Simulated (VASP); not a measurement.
Calculation: PBE GGA, VASP's PBE PAW potentials (set 64) (plane waves; VASP).

The input files of a VASP run:

**KPOINTS**
```
K-points
0
Gamma
  1 1 1
0 0 0
```

**POSCAR**
```
Sn
1
   -5.8300000000     5.8300000000     3.1800000000
    5.8300000000    -5.8300000000     3.1800000000
    5.8300000000     5.8300000000    -3.1800000000
Sn
16
Direct
  0.1250000000   0.3750000000   0.2500000000
  0.1250000000   0.3750000000   0.7500000000
  0.1250000000   0.8750000000   0.2500000000
  0.1250000000   0.8750000000   0.7500000000
  0.6250000000   0.3750000000   0.2500000000
  0.6250000000   0.3750000000   0.7500000000
  0.6250000000   0.8750000000   0.2500000000
  0.6250000000   0.8750000000   0.7500000000
  0.0000000000   0.0000000000   0.0000000000
  0.0000000000   0.0000000000   0.5000000000
  0.0000000000   0.5000000000   0.0000000000
  0.0000000000   0.5000000000   0.5000000000
  0.5000000000   0.0000000000   0.0000000000
  0.5000000000   0.0000000000   0.5000000000
  0.5000000000   0.5000000000   0.0000000000
  0.5000000000   0.5000000000   0.5000000000
```

**INCAR**
```
! general
SYSTEM     =Sn
PREC       =Normal
ENCUT      =300   ! plane-wave cut-off (eV)
LREAL      =Auto   ! projection in real space or not
ISYM       =0

! electronic loop
EDIFF      =1E-5
NELM       =100
NELMIN     =4
ALGO       =Fast

! smearing
ISMEAR     =-1   ! Fermi-Dirac
SIGMA      =0.0689   ! width (eV)

! functional
GGA        =PE   ! PBE

! ions
IBRION     =0
NSW        =50   ! most ionic steps
ISIF       =2   ! forces and stress, cell fixed
POTIM      =1
TEBEG      =800
TEEND      =800
MDALGO     =2
SMASS      =1
RANDOM_SEED=477061 0 0

! output
LWAVE      =.FALSE.
LCHARG     =.FALSE.
```

POTCAR, in this order: Sn_d (PBE.64 set). Program: vasp_gam.

The run wrote:

### OSZICAR
```
...
       N       E                     dE             d eps       ncg     rms          rms(c)
DAV:   1    -0.645019697687E+02    0.30542E-01   -0.42844E-05   248   0.401E-01    0.378E-03
RMM:   2    -0.645019852486E+02   -0.15480E-04   -0.16554E-04   290   0.513E-02    0.236E-03
RMM:   3    -0.645019875598E+02   -0.23113E-05   -0.24855E-05   184   0.147E-02    0.171E-03
RMM:   4    -0.645019882760E+02   -0.71618E-06   -0.76917E-06   162   0.958E-03
     36 T=   407. E= -.63761582E+02 F= -.64501988E+02 E0= -.64501859E+02  EK= 0.78923E+00 SP= -.76E-01 SK= 0.27E-01
       N       E                     dE             d eps       ncg     rms          rms(c)
DAV:   1    -0.644721825711E+02    0.29805E-01   -0.53205E-04   314   0.387E-01    0.574E-03
RMM:   2    -0.644722012438E+02   -0.18673E-04   -0.20308E-04   291   0.588E-02    0.284E-03
RMM:   3    -0.644722051470E+02   -0.39033E-05   -0.37563E-05   203   0.171E-02    0.214E-03
RMM:   4    -0.644722062091E+02   -0.10621E-05   -0.11004E-05   167   0.115E-02
     37 T=   394. E= -.63761591E+02 F= -.64472206E+02 E0= -.64472071E+02  EK= 0.76360E+00 SP= -.84E-01 SK= 0.31E-01
       N       E                     dE             d eps       ncg     rms          rms(c)
DAV:   1    -0.644432510145E+02    0.28954E-01   -0.28593E-04   314   0.383E-01    0.581E-03
RMM:   2    -0.644432651619E+02   -0.14147E-04   -0.16899E-04   290   0.582E-02    0.254E-03
RMM:   3    -0.644432683512E+02   -0.31893E-05   -0.29455E-05   188   0.156E-02    0.235E-03
RMM:   4    -0.644432690776E+02   -0.72634E-06   -0.74496E-06   162   0.101E-02
     38 T=   381. E= -.63761609E+02 F= -.64443269E+02 E0= -.64443128E+02  EK= 0.73896E+00 SP= -.93E-01 SK= 0.36E-01
       N       E                     dE             d eps       ncg     rms          rms(c)
DAV:   1    -0.644152496512E+02    0.28019E-01   -0.71580E-05   274   0.379E-01    0.653E-03
RMM:   2    -0.644152643050E+02   -0.14654E-04   -0.16204E-04   285   0.493E-02    0.317E-03
RMM:   3    -0.644152666381E+02   -0.23331E-05   -0.26341E-05   195   0.144E-02    0.230E-03
RMM:   4    -0.644152673916E+02   -0.75355E-06   -0.81989E-06   162   0.101E-02
     39 T=   369. E= -.63761623E+02 F= -.64415267E+02 E0= -.64415120E+02  EK= 0.71542E+00 SP= -.10E+00 SK= 0.41E-01
       N       E                     dE             d eps       ncg     rms          rms(c)
DAV:   1    -0.643882501022E+02    0.27017E-01   -0.19984E-04   300   0.369E-01    0.981E-03
RMM:   2    -0.643882646767E+02   -0.14574E-04   -0.15620E-04   279   0.498E-02    0.487E-03
RMM:   3    -0.643882672829E+02   -0.26062E-05   -0.28976E-05   188   0.159E-02    0.230E-03
RMM:   4    -0.643882680105E+02   -0.72754E-06   -0.11376E-05   164   0.116E-02
     40 T=   357. E= -.63761622E+02 F= -.64388268E+02 E0= -.64388116E+02  EK= 0.69305E+00 SP= -.11E+00 SK= 0.46E-01
       N       E                     dE             d eps       ncg     rms          rms(c)
DAV:   1    -0.643623430427E+02    0.25924E-01   -0.26898E-05   242   0.361E-01    0.290E-03
RMM:   2    -0.643623531349E+02   -0.10092E-04   -0.10442E-04   263   0.431E-02    0.234E-03
RMM:   3    -0.643623545336E+02   -0.13987E-05   -0.17682E-05   176   0.131E-02    0.205E-03
RMM:   4    -0.643623549837E+02   -0.45008E-06   -0.51376E-06   156   0.870E-03
     41 T=   347. E= -.63761618E+02 F= -.64362355E+02 E0= -.64362197E+02  EK= 0.67191E+00 SP= -.12E+00 SK= 0.53E-01
       N       E                     dE             d eps       ncg     rms          rms(c)
DAV:   1    -0.643375926191E+02    0.24762E-01   -0.77107E-05   282   0.350E-01    0.643E-03
RMM:   2    -0.643376040411E+02   -0.11422E-04   -0.13102E-04   286   0.485E-02    0.358E-03
RMM:   3    -0.643376063435E+02   -0.23024E-05   -0.22219E-05   175   0.132E-02    0.274E-03
RMM:   4    -0.643376069426E+02   -0.59915E-06   -0.72926E-06   158   0.964E-03
     42 T=   336. E= -.63761621E+02 F= -.64337607E+02 E0= -.64337444E+02  EK= 0.65207E+00 SP= -.14E+00 SK= 0.59E-01
       N       E                     dE             d eps       ncg     rms          rms(c)
DAV:   1    -0.643140712929E+02    0.23535E-01   -0.57145E-05   280   0.354E-01    0.790E-03
RMM:   2    -0.643140792658E+02   -0.79729E-05   -0.92371E-05   279   0.434E-02    0.370E-03
RMM:   3    -0.643140808355E+02   -0.15698E-05   -0.15981E-05   168   0.122E-02    0.197E-03
RMM:   4    -0.643140812310E+02   -0.39551E-06   -0.45146E-06   156   0.876E-03
     43 T=   327. E= -.63761626E+02 F= -.64314081E+02 E0= -.64313914E+02  EK= 0.63360E+00 SP= -.15E+00 SK= 0.66E-01
       N       E                     dE             d eps       ncg     rms          rms(c)
DAV:   1    -0.642918222154E+02    0.22259E-01   -0.10254E-04   258   0.343E-01    0.276E-03
RMM:   2    -0.642918354363E+02   -0.13221E-04   -0.13757E-04   278   0.468E-02    0.187E-03
RMM:   3    -0.642918382437E+02   -0.28074E-05   -0.26927E-05   184   0.132E-02    0.108E-03
RMM:   4    -0.642918388779E+02   -0.63418E-06   -0.71318E-06   165   0.928E-03
     44 T=   318. E= -.63761632E+02 F= -.64291839E+02 E0= -.64291668E+02  EK= 0.61655E+00 SP= -.16E+00 SK= 0.74E-01
       N       E                     dE             d eps       ncg     rms          rms(c)
DAV:   1    -0.642709221889E+02    0.20916E-01   -0.55800E-05   264   0.338E-01    0.396E-03
RMM:   2    -0.642709316251E+02   -0.94362E-05   -0.99891E-05   266   0.422E-02    0.226E-03
RMM:   3    -0.642709335228E+02   -0.18977E-05   -0.23788E-05   175   0.130E-02    0.182E-03
RMM:   4    -0.642709340813E+02   -0.55847E-06   -0.12028E-05   162   0.943E-03
     45 T=   310. E= -.63761636E+02 F= -.64270934E+02 E0= -.64270759E+02  EK= 0.60099E+00 SP= -.17E+00 SK= 0.82E-01
       N       E                     dE             d eps       ncg     rms          rms(c)
DAV:   1    -0.642513926919E+02    0.19541E-01   -0.16185E-04   306   0.336E-01    0.620E-03
RMM:   2    -0.642514066925E+02   -0.14001E-04   -0.15123E-04   285   0.501E-02    0.245E-03
RMM:   3    -0.642514089384E+02   -0.22459E-05   -0.22551E-05   185   0.139E-02    0.116E-03
RMM:   4    -0.642514095135E+02   -0.57506E-06   -0.65470E-06   159   0.954E-03
     46 T=   303. E= -.63761635E+02 F= -.64251410E+02 E0= -.64251231E+02  EK= 0.58696E+00 SP= -.19E+00 SK= 0.91E-01
       N       E                     dE             d eps       ncg     rms          rms(c)
DAV:   1    -0.642333140952E+02    0.18095E-01   -0.11831E-04   306   0.330E-01    0.270E-03
RMM:   2    -0.642333249818E+02   -0.10887E-04   -0.11119E-04   265   0.434E-02    0.182E-03
RMM:   3    -0.642333270737E+02   -0.20920E-05   -0.20466E-05   180   0.137E-02    0.196E-03
RMM:   4    -0.642333276293E+02   -0.55552E-06   -0.64853E-06   157   0.951E-03
     47 T=   296. E= -.63761646E+02 F= -.64233328E+02 E0= -.64233147E+02  EK= 0.57452E+00 SP= -.20E+00 SK= 0.10E+00
       N       E                     dE             d eps       ncg     rms          rms(c)
DAV:   1    -0.642167053824E+02    0.16622E-01   -0.95109E-05   282   0.324E-01    0.590E-03
RMM:   2    -0.642167147463E+02   -0.93640E-05   -0.10639E-04   280   0.452E-02    0.354E-03
RMM:   3    -0.642167165856E+02   -0.18392E-05   -0.17176E-05   171   0.119E-02    0.269E-03
RMM:   4    -0.642167169914E+02   -0.40583E-06   -0.47675E-06   156   0.819E-03
     48 T=   291. E= -.63761660E+02 F= -.64216717E+02 E0= -.64216534E+02  EK= 0.56371E+00 SP= -.22E+00 SK= 0.11E+00
       N       E                     dE             d eps       ncg     rms          rms(c)
DAV:   1    -0.642015706341E+02    0.15146E-01   -0.94346E-05   274   0.327E-01    0.846E-03
RMM:   2    -0.642015810704E+02   -0.10436E-04   -0.11521E-04   276   0.440E-02    0.440E-03
RMM:   3    -0.642015832498E+02   -0.21794E-05   -0.22334E-05   180   0.131E-02    0.235E-03
RMM:   4    -0.642015838114E+02   -0.56165E-06   -0.63544E-06   158   0.971E-03
     49 T=   286. E= -.63761661E+02 F= -.64201584E+02 E0= -.64201399E+02  EK= 0.55455E+00 SP= -.24E+00 SK= 0.12E+00
       N       E                     dE             d eps       ncg     rms          rms(c)
DAV:   1    -0.641879583699E+02    0.13625E-01   -0.11665E-04   288   0.323E-01    0.275E-03
RMM:   2    -0.641879709277E+02   -0.12558E-04   -0.13048E-04   279   0.439E-02    0.174E-03
RMM:   3    -0.641879736222E+02   -0.26944E-05   -0.26179E-05   191   0.135E-02    0.142E-03
RMM:   4    -0.641879741458E+02   -0.52361E-06   -0.60844E-06   159   0.887E-03
     50 T=   282. E= -.63761677E+02 F= -.64187974E+02 E0= -.64187788E+02  EK= 0.54709E+00 SP= -.25E+00 SK= 0.13E+00
```

**OUTCAR**
```
------------------------ aborting loop because EDIFF is reached ----------------------------------------
  FORCE on cell =-STRESS in cart. coord.  units (eV):
  Direction    XX          YY          ZZ          XY          YZ          ZX
  --------------------------------------------------------------------------------------
  Total       10.8380847     14.7423920     18.9484790     -0.4066243      1.1248899     -0.8408874
  in kB       40.1641798     54.6329079     70.2199825     -1.5068837      4.1686590     -3.1161919
  external PRESSURE =      55.0056901 kB  Pullay stress =       0.0000000 kB
  kinetic pressure (ideal gas correction) =      1.36 kB
  total pressure  =     56.37 kB
  Total+kin.    41.979      55.579      71.540      -0.939       4.516      -3.080
  volume of cell :      432.34
      direct lattice vectors                 reciprocal lattice vectors
    -5.830000000  5.830000000  3.180000000     0.000000000  0.085763293  0.157232704
     5.830000000 -5.830000000  3.180000000     0.085763293  0.000000000  0.157232704
     5.830000000  5.830000000 -3.180000000     0.085763293  0.085763293  0.000000000
 POSITION                                       TOTAL-FORCE (eV/Angst)
 -----------------------------------------------------------------------------------
      3.11471      0.19039      0.91285        -0.590477     -2.017991     -0.368694
      5.84393      2.90764     -0.88248         0.006253     -0.054202      0.460297
      5.86700     -2.86644      2.36604        -0.722521     -0.191245      0.039657
      8.77192      0.00341      0.78724        -0.141506     -0.480739     -0.357653
     -0.00216      2.90764      2.40024        -0.187798     -0.076302     -0.328332
      2.92935      5.88355      0.79163        -0.478774     -1.092022      0.081868
      2.96874     -0.00028      4.08506        -1.124195     -0.154324      0.002498
      5.75116      2.85146      2.40726        -0.171456      0.201254     -0.101526
      0.07396      0.09993      0.03094         0.165448     -0.380364     -0.600382
      2.84134      3.04065     -1.41767         0.570119     -0.185192     -0.982553
     -2.84875      2.85148      4.60741         0.019095      1.072274      0.771874
      0.08160      5.74369      3.08697         0.082340      0.526440      0.706219
      8.53306      2.76161      1.56814         0.850977      0.971105     -0.456304
     -0.11056      5.74572      0.09561         0.932638      0.347500     -0.774271
      5.73140      5.86814     -0.13184         0.858903     -0.305727      0.851398
      2.92332      2.82142      1.55259        -0.070332      1.811929      1.046286
 -----------------------------------------------------------------------------------
    total drift:                               -0.001285     -0.007606     -0.009618
  FREE ENERGIE OF THE ION-ELECTRON SYSTEM (eV)
  ---------------------------------------------------
  free  energy   TOTEN  =       -64.1879741458 eV

  energy  without entropy=      -64.1876026432  energy(sigma->0) =      -64.18778839
  ENERGY OF THE ELECTRON-ION-THERMOSTAT SYSTEM (eV)
  ---------------------------------------------------
% ion-electron   TOTEN  =       -64.187974  see above
  kinetic energy EKIN   =         0.547089
  kin. lattice  EKIN_LAT=         0.000000  (temperature  282.16 K)
  nose potential ES     =        -0.253214
  nose kinetic   EPS    =         0.132422
  ---------------------------------------------------
  total energy   ETOTAL =       -63.761677 eV
```
(Selected blocks of OUTCAR.)

**CONTCAR**
```
Sn
   1.00000000000000
    -5.8300000000000001    5.8300000000000001    3.1800000000000002
     5.8300000000000001   -5.8300000000000001    3.1800000000000002
     5.8300000000000001    5.8300000000000001   -3.1800000000000002
  Sn
    16
Direct
     0.1598586927637767    0.4106582483110586    0.2834558050343043
     0.1106142956121293    0.3624395825906387    0.7505633205812938
     0.1261836295880997    0.8751924560179862    0.2573377970631196
     0.1240727907858420    0.8760889884471801    0.7526006686600495
     0.6267648164327814    0.3772108056029765    0.2491832063804449
     0.6290634430525920    0.3757015091388501    0.7558234694264989
     0.6422816643339606    0.8969142210987646    0.2545846762573744
     0.6230501249539018    0.8717377394505308    0.7377893629595409
     0.0134355439793502    0.0112077808181051    0.0149131854347940
     0.0378717047025261    0.0207788951517011    0.5044587079006356
    -0.0310125156192258    0.4801167026576284    0.0002339756199173
    -0.0220302575638973    0.4923703047621085    0.4995955067870325
     0.4834074603583069   -0.0216138100713350   -0.0313321565961885
     0.5078041324421894    0.0055505477224610    0.4832897143856402
     0.4825420820840410    0.4708145131283962   -0.0051847746244755
     0.4860923920936263    0.4948315151729484    0.4926875347300179
```

At this cut-off the stress carries a Pulay error, which pulls relaxed volumes low. The Γ point alone is far too coarse for a metal in a 16-atom cell, so the pressure and forces aren't converged. The 50 steps of 1 fs start from the ideal lattice and are too few to equilibrate: the temperature is still falling at the end, at 282 K against the 800 K set.

The cell is a supercell, built from Sn (beta). Its lattice is the typed one, not relaxed at this level.
